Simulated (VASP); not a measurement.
Input of a VASP 6.6.1 run:

File INCAR:

```
SYSTEM = SiTe2
  PREC = Accurate
  ENCUT = 520
  EDIFF = 1E-7
  ISMEAR = 0
  SIGMA = 0.1
  LREAL = .False.
  LASPH = .True.
  NELM = 100
  ALGO = Fast
  ISIF = 2
  LWAVE = .False.
  LCHARG = .True.
  LDIPOL = .True.
  IDIPOL = 3
  DIPOL = 0.5 0.5 0.500
  GGA = PE
  IVDW = 12
  LELF = .True.
  LVHAR = .True.
  LVACPOTAV = .True.
  NBANDS = 15
```

KPOINTS

```
regular mesh
0
Gamma
  15 15 1
  0 0 0
```

File POSCAR:

```
SiTe2
1.0
    3.7447295110      0.0000000000      0.0000000000
   -1.8723647555      3.2430308869      0.0000000000
    0.0000000000      0.0000000000     32.0000000000
Si Te
1 2
Direct
    0.0000000000      0.0000000000      0.5000000000
    0.3333333333      0.6666666667      0.5508899276
    0.6666666667      0.3333333333      0.4491100724
```

Potentials or basis: VASP PAW PBE potentials, release 64 (Si, Te).

Launch:

```sh
$ cat potpaw_PBE.64/Si/POTCAR potpaw_PBE.64/Te/POTCAR > POTCAR
$ mpirun -np 1 vasp_std > vasp.out
```

Estimate the dispersion energy per atom.

-0.316 eV.

What does it give for the band gap on the k mesh?

None (metal or under the smearing width).

The run has no spin-orbit coupling, so splittings on Te are missing.

The PBE+D3(BJ) single point behind this (3 atoms in its input) took 4.7 min of wall time on one MPI rank of Intel Xeon Platinum 8559C (Emerald Rapids). The host was shared with other jobs.
